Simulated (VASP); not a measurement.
# GdAl2: structure and properties in VASP

Wanted: the relaxed cell of GdAl2 and its properties. The steps: magnetic order: ferromagnetic, magnetic order: antiferromagnetic within the cell, magnetic order: antiferromagnetic, q = (0, 0, 1/2), magnetic order: antiferromagnetic, q = (1/2, 1/2, 0), the orders side by side, full relaxation (SCAN + U), density, ELF and potential (SCAN + U), band structure (SCAN + U), total and projected DOS (SCAN + U) and zone-centre phonons (SCAN + U). The start is a computed cell from the Materials Project.

Program: VASP 6.6.1. Level of theory: SCAN, DFT+U (Gd f 5 eV), spin-polarised from a ferromagnetic start; plane waves and PAW (Gd, Al), in the first sound run; inputs show where later runs differ. Results are calculated unless marked as measured.

### 1. Starting point

Symmetry: Fd-3m, No. 227, cubic system. The conventional cell has a = 7.884 Å, b = 7.884 Å, c = 7.884 Å, α = 90.00°, β = 90.00°, γ = 90.00°. Gd has 12 Al at 3.27 Å and 4 Gd at 3.41 Å nearest. Al has 6 Al at 2.79 Å and 6 Gd at 3.27 Å nearest. Farther neighbours are not listed.

Coordinates:

```
Gd Al
1.0
     0.00000    3.94219    3.94219
     3.94219    0.00000    3.94219
     3.94219    3.94219    0.00000
Gd Al
2 4
Cartesian
  3.9422 3.9422 3.9422
  5.9133 5.9133 5.9133
  0.9855 0.9855 0.9855
  0.9855 2.9566 2.9566
  2.9566 0.9855 2.9566
  2.9566 2.9566 0.9855
```

### 2. Magnetic order: ferromagnetic

The properties of a magnet depend on its order, so a few collinear patterns are compared first on the cell as listed, beginning with all moments parallel. SCAN adds the kinetic-energy density; it is numerically more delicate than r2SCAN. A Hubbard U penalises fractional filling of the localised shell, which semilocal functionals favour.

The input, INCAR:

```
SYSTEM = GdAl2
PREC = Accurate
ENCUT = 450
EDIFF = 1E-06
NELM = 150
ISMEAR = 1
SIGMA = 0.2
LREAL = .FALSE.
ALGO = Normal
METAGGA = SCAN
LASPH = .TRUE.
NBANDS = 42
ISPIN = 2
MAGMOM = 7 7 0 0 0 0
LDAU = .TRUE.
LDAUTYPE = 2
LDAUL = 3 -1
LDAUU = 5 0
LDAUJ = 0 0
LDAUPRINT = 1
LMAXMIX = 6
AMIX = 0.2
BMIX = 1E-04
AMIX_MAG = 0.8
BMIX_MAG = 1E-04
LORBIT = 11
LWAVE = .FALSE.
LCHARG = .FALSE.
KPAR = 8
ISIF = 2
```

The input, POSCAR:

```
GdAl2
1.0
    0.0000000000      3.9421939115      3.9421939115
    3.9421939115      0.0000000000      3.9421939115
    3.9421939115      3.9421939115      0.0000000000
Gd Al
2 4
Direct
    0.5000000000      0.5000000000      0.5000000000
    0.7500000000      0.7500000000      0.7500000000
    0.1250000000      0.1250000000      0.1250000000
    0.6250000000      0.1250000000      0.1250000000
    0.1250000000      0.6250000000      0.1250000000
    0.1250000000      0.1250000000      0.6250000000
```

The input, KPOINTS:

```
Automatic mesh
0
Gamma
5 5 5
0 0 0
```

PAW data sets: Gd and Al (PBE family, release 64).

The run is started by

```bash
$ mpirun -np 8 vasp_std
```

The program printed:

```text
[banner, memory and clock lines left out]
running    8 mpi-ranks, on    1 nodes
 distrk:  each k-point on    1 cores,    8 groups
 distr:  one band on    1 cores,    1 groups

 POSCAR found type information on POSCAR GdAl
 POSCAR found :  2 types and       6 ions
|                                                                             |
|           W    W    AA    RRRRR   N    N  II  N    N   GGGG   !!!           |
|           W    W   A  A   R    R  NN   N  II  NN   N  G    G  !!!           |
|           W    W  A    A  R    R  N N  N  II  N N  N  G       !!!           |
|           W WW W  AAAAAA  RRRRR   N  N N  II  N  N N  G  GGG   !            |
|           WW  WW  A    A  R   R   N   NN  II  N   NN  G    G                |
|           W    W  A    A  R    R  N    N  II  N    N   GGGG   !!!           |
|                                                                             |
|     For optimal performance we recommend to set                             |
|       NCORE = 2 up to number-of-cores-per-socket                            |
|     NCORE specifies how many cores store one orbital (NPAR=cpu/NCORE).      |
|     This setting can greatly improve the performance of VASP for DFT.       |
|     The default, NCORE=1 might be grossly inefficient on modern             |
|     multi-core architectures or massively parallel machines. Do your        |
|     Unfortunately you need to use the default for GW and RPA                |
|     calculations (for HF NCORE is supported but not extensively tested      |
|     yet).                                                                   |
|                                                                             |

|                                                                             |
|               ----> ADVICE to this user running VASP <----                  |
|                                                                             |
|     You enforced a specific xc type in the INCAR file but a different       |
|     [... a line on the potential file left out ...]
|     I HOPE YOU KNOW WHAT YOU ARE DOING!                                     |
|                                                                             |

 LDA part: xc-table for (None), standard interpolation
 POSCAR, INCAR and KPOINTS ok, starting setup
 FFT: planning ... GRIDC
 FFT: planning ... GRID_SOFT
 FFT: planning ... GRID
 WAVECAR not read
 entering main loop
       N       E                     dE             d eps       ncg     rms          rms(c)
DAV:   1     0.232224108906E+03    0.23222E+03   -0.15167E+04  2536   0.447E+03
DAV:   2    -0.717149874329E+02   -0.30394E+03   -0.26320E+03  2654   0.502E+02
DAV:   3    -0.137360131269E+03   -0.65645E+02   -0.62680E+02  2736   0.168E+02
DAV:   4    -0.148943624132E+03   -0.11583E+02   -0.11435E+02  3330   0.592E+01
DAV:   5    -0.150820360308E+03   -0.18767E+01   -0.18710E+01  3296   0.216E+01    0.799E+01
DAV:   6    -0.144919869360E+03    0.59005E+01   -0.27451E+01  2448   0.170E+02    0.520E+01
DAV:   7    -0.146733188634E+03   -0.18133E+01   -0.58001E+00  2912   0.206E+01    0.583E+01
DAV:   8    -0.146917884770E+03   -0.18470E+00   -0.14853E+00  3304   0.639E+00    0.571E+01
DAV:   9    -0.146773049688E+03    0.14484E+00   -0.15605E-01  3104   0.316E+00    0.403E+01
DAV:  10    -0.146801242777E+03   -0.28193E-01   -0.26669E-01  2856   0.584E+00    0.141E+01
DAV:  11    -0.146809244916E+03   -0.80021E-02   -0.93014E-02  2816   0.288E+00    0.122E+01
DAV:  12    -0.146798234662E+03    0.11010E-01   -0.60186E-02  3040   0.198E+00    0.376E+00
DAV:  13    -0.146803188804E+03   -0.49541E-02   -0.12047E-02  2864   0.554E-01    0.316E+00
DAV:  14    -0.146804492442E+03   -0.13036E-02   -0.23402E-02  2480   0.825E-01    0.115E+00
DAV:  15    -0.146805867286E+03   -0.13748E-02   -0.52997E-03  2760   0.437E-01    0.884E-01
DAV:  16    -0.146805860539E+03    0.67478E-05   -0.11739E-03  2744   0.229E-01    0.278E-01
DAV:  17    -0.146805921257E+03   -0.60719E-04   -0.37676E-04  2616   0.110E-01    0.242E-01
DAV:  18    -0.146805976483E+03   -0.55226E-04   -0.32947E-04  2480   0.102E-01    0.180E-01
DAV:  19    -0.146806018234E+03   -0.41751E-04   -0.12544E-04  2600   0.569E-02    0.952E-02
DAV:  20    -0.146806038062E+03   -0.19828E-04   -0.32896E-04  2164   0.815E-02    0.509E-02
DAV:  21    -0.146806057888E+03   -0.19826E-04   -0.32119E-05  2400   0.351E-02    0.256E-02
DAV:  22    -0.146806069520E+03   -0.11632E-04   -0.84607E-06  2224   0.186E-02    0.190E-02
DAV:  23    -0.146806075892E+03   -0.63714E-05   -0.86610E-06  2124   0.197E-02    0.138E-02
DAV:  24    -0.146806073086E+03    0.28058E-05   -0.61234E-06  1904   0.149E-02    0.590E-03
DAV:  25    -0.146806068188E+03    0.48981E-05   -0.40806E-06  1942   0.122E-02    0.331E-03
DAV:  26    -0.146806068299E+03   -0.11124E-06   -0.11541E-06  1348   0.916E-03
   1 F= -.14680607E+03 E0= -.14680720E+03  d E =0.340381E-02  mag=    15.5650
```

Elapsed: 99 s, on 8 MPI ranks of Intel Xeon 6975P-C (Granite Rapids), shared host; peak memory 2.8 GiB; 10 min of CPU time.

The logs omit lines about the potential files and the build; timing stands in the text.

(Part 1 of 11 ends here.)

[Lines on the potential files, build, host, timing and source positions are cut from VASP's logs without a mark.]

[Logs are printed without paths, hosts, clocks, repeated set-up lines and the standing remarks that a program may print on its own settings, such as how far it seeks lower states.]

[Hosts, paths, dates, database ids (printed as entryN), source tags and the programs' standing remarks are cut or masked in the printed files.]

[A measured line is paired with the nearest computed mode of its activity, which favours agreement.]

[In band tables of VASP the shares of atoms and orbitals are scaled to a sum of 1 inside the atoms' spheres.]
